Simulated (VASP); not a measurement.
All values below come from PBE GGA, VASP's PBE PAW potentials (set 64) (plane waves; VASP).

The input files of a VASP run:

KPOINTS:
```
kpoints
0
gamma
7 7 7
0 0 0
```

### INCAR
```
SYSTEM = CuZn
PREC = Accurate; ENCUT = 300; LREAL = .False.
LASPH = .True.
EDIFF = 1E-6; NELM = 100; ALGO = Normal
LMAXMIX = 4
ISMEAR = 0; SIGMA = 0.272
GGA = PE
ISIF = 2
LWAVE = .False.; LCHARG = .False.
```

POSCAR:
```
CuZn
5.985550
  0.5000000000   0.0000000000   0.0000000000
  0.0000000000   0.5000000000   0.0000000000
  0.0000000000   0.0000000000   0.5000000000
Zn Cu
1 1
Cartesian
  0.2545240000   0.2485105000   0.2491330000
 -0.0045240000   0.0014895000   0.0008670000
```

POTCAR, in this order: Zn Cu (PBE.64 set). Program: vasp_std.

The run wrote:

File OSZICAR:
```
       N       E                     dE             d eps       ncg     rms          rms(c)
DAV:   1     0.911009826232E+02    0.91101E+02   -0.84039E+03  5304   0.167E+03
DAV:   2    -0.390144232326E+01   -0.95002E+02   -0.92257E+02  5167   0.279E+02
DAV:   3    -0.604326183986E+01   -0.21418E+01   -0.21377E+01  6315   0.557E+01
DAV:   4    -0.605571320917E+01   -0.12451E-01   -0.12450E-01  5846   0.367E+00
DAV:   5    -0.605587045883E+01   -0.15725E-03   -0.15725E-03  6697   0.451E-01    0.916E+00
DAV:   6    -0.598398497326E+01    0.71885E-01   -0.17172E+01  5486   0.100E+02    0.612E+00
DAV:   7    -0.503401168096E+01    0.94997E+00   -0.38713E+00  5477   0.952E+01    0.208E+00
DAV:   8    -0.503848834957E+01   -0.44767E-02   -0.21238E-01  7051   0.646E+00    0.122E+00
DAV:   9    -0.502894761555E+01    0.95407E-02   -0.25436E-02  6224   0.383E+00    0.507E-02
DAV:  10    -0.502896275526E+01   -0.15140E-04   -0.64220E-04  7600   0.479E-01    0.280E-02
DAV:  11    -0.502895903256E+01    0.37227E-05   -0.38108E-05  6954   0.155E-01    0.129E-02
DAV:  12    -0.502895826252E+01    0.77004E-06   -0.14922E-06  4040   0.275E-02
   1 F= -.50289583E+01 E0= -.50214384E+01  d E =-.150397E-01
```

**OUTCAR**
```
------------------------ aborting loop because EDIFF is reached ----------------------------------------
  FORCE on cell =-STRESS in cart. coord.  units (eV):
  Direction    XX          YY          ZZ          XY          YZ          ZX
  --------------------------------------------------------------------------------------
  Total       -0.7102827     -0.6869256     -0.6847831     -0.0157512      0.0030488     -0.0091963
  in kB      -42.4540950    -41.0580261    -40.9299679     -0.9414594      0.1822263     -0.5496667
  external PRESSURE =     -41.4806963 kB  Pullay stress =       0.0000000 kB
  volume of cell :       26.81
      direct lattice vectors                 reciprocal lattice vectors
     2.992775000  0.000000000  0.000000000     0.334138049  0.000000000  0.000000000
     0.000000000  2.992775000  0.000000000     0.000000000  0.334138049  0.000000000
     0.000000000  0.000000000  2.992775000     0.000000000  0.000000000  0.334138049
 POSITION                                       TOTAL-FORCE (eV/Angst)
 -----------------------------------------------------------------------------------
      1.52347      1.48747      1.49120        -0.209878      0.070887      0.041280
      2.96570      0.00892      0.00519         0.209878     -0.070887     -0.041280
 -----------------------------------------------------------------------------------
    total drift:                               -0.000355     -0.000705     -0.000493
  FREE ENERGIE OF THE ION-ELECTRON SYSTEM (eV)
  ---------------------------------------------------
  free  energy   TOTEN  =        -5.0289582625 eV

  energy  without entropy=       -5.0139185381  energy(sigma->0) =       -5.02143840
```
(Selected blocks of OUTCAR.)

File OUTCAR:
```
 val. band max:        5.1817852970   @ k =  -0.4286   0.2857   0.2857

 cond. band min:       5.2263985633   @ k =   0.0000   0.0000   0.2857


 Fermi energy:         5.2191586140

 k-point     1 :       0.0000    0.0000    0.0000
  band No.  band energies     occupation
      1      -4.8809      2.00000
      2      -2.5872      2.00000
      3      -2.5853      2.00000
      4      -1.9644      2.00000
      5      -1.9619      2.00000
      6      -1.9616      2.00000
      7       1.6542      2.00000
      8       1.6574      2.00000
      9       2.4442      2.00000
     10       2.4442      2.00000
     11       2.4450      2.00000
     12      11.1499      0.00000
     13      11.1510      0.00000
     14      11.1650      0.00000
     15      16.0574      0.00000

 k-point     2 :       0.1429    0.0000    0.0000
  band No.  band energies     occupation
      1      -4.5269      2.00000
      2      -2.5521      2.00000
      3      -2.5134      2.00000
      4      -1.9915      2.00000
      5      -1.9911      2.00000
      6      -1.9505      2.00000
      7       1.6386      2.00000
      8       1.6780      2.00000
      9       2.3400      2.00000
     10       2.3401      2.00000
     11       2.4339      2.00000
     12       8.5941      0.00000
     13      11.6766      0.00000
     14      11.6776      0.00000
     15      16.2598      0.00000

 k-point     3 :       0.0000    0.1429    0.0000
  band No.  band energies     occupation
      1      -4.5266      2.00000
      2      -2.5510      2.00000
      3      -2.5146      2.00000
      4      -1.9931      2.00000
      5      -1.9912      2.00000
      6      -1.9492      2.00000
      7       1.6366      2.00000
      8       1.6800      2.00000
      9       2.3404      2.00000
     10       2.3410      2.00000
     11       2.4336      2.00000
     12       8.5877      0.00000
     13      11.6773      0.00000
     14      11.6900      0.00000
     15      16.2518      0.00000
...
```

At this cut-off the stress carries a Pulay error, which pulls relaxed volumes low.

The structure is a typed CuZn crystal. The cell was not relaxed at this level, atoms are displaced from their ideal sites. The electron count is odd and the run is not spin-polarised, which forces a metal.
